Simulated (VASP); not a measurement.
Computed with PBE GGA, VASP's PBE PAW potentials (set 64) (plane waves; VASP).

VASP input:

### KPOINTS
```
Automatic
0
G
  12 12 12
```

**INCAR**
```
# general
SYSTEM   =  WSi2
PREC     =  Accurate
ENCUT    =  400
LREAL    =  .FALSE.
LASPH    =  .FALSE.

# electronic loop
EDIFF    =  1E-6
NELM     =  100
ALGO     =  Normal
LMAXMIX  =  6

# smearing
ISMEAR   =  1
SIGMA    =  0.1

# functional
GGA      =  PE

# ions
ISIF     =  2

# output
LWAVE    =  .FALSE.
LCHARG   =  .FALSE.
```

### POSCAR
```
WSi2
4.582770
 -0.3524944520   0.3565924103   0.8652107786
  0.3524944520  -0.3565924103   0.8652107786
  0.3524944520   0.3565924103  -0.8652107786
Si W
2 1
Cartesian
 -0.0000000000   0.0000000000   1.1507303356
  0.0000000000  -0.0000000000   0.5796912217
  0.0116936510  -0.0000000000  -0.0000000000
```

POTCAR, in this order: Si W_sv (PBE.64 set). Program: vasp_std.

Unless said otherwise, spin-orbit coupling is left out, though it shifts the bands of the heavy elements here.

Task: Predict the energy per atom (σ→0), pressure, largest force, band gap (on the k-mesh).

Result: 
```json
{
 "energy per atom (σ→0)": "-8.262 eV/atom",
 "band gap (on the k-mesh)": "none (metal, semimetal or under 0.01 eV)",
 "pressure": "-4.07 GPa",
 "largest_force": "0.498 eV/Å"
}
```

**OSZICAR**
```
...
DAV:   6    -0.248948009542E+02    0.79336E+00   -0.51277E+00 10108   0.164E+01    0.778E+00
DAV:   7    -0.248111332967E+02    0.83668E-01   -0.37486E-01  9590   0.354E+00    0.443E+00
DAV:   8    -0.247865012997E+02    0.24632E-01   -0.56921E-02 10759   0.210E+00    0.308E-01
DAV:   9    -0.247860886222E+02    0.41268E-03   -0.14266E-03 10108   0.316E-01    0.185E-01
DAV:  10    -0.247860112965E+02    0.77326E-04   -0.36476E-04 10507   0.188E-01    0.348E-02
DAV:  11    -0.247860038597E+02    0.74368E-05   -0.47036E-05 10549   0.577E-02    0.151E-02
DAV:  12    -0.247860037397E+02    0.12010E-06   -0.22524E-06  7321   0.107E-02
   1 F= -.24786004E+02 E0= -.24786039E+02  d E =0.107127E-03
```

The compound is WSi2 in a distorted MoSi2 type structure: the W atom is moved off its symmetric site along x, which gives the forces, and the tetragonal cell is strained slightly to orthorhombic. The cell was not relaxed at this level. The run is one of a series of settings (LASPH = .FALSE. against the base run), some of them coarse on purpose.
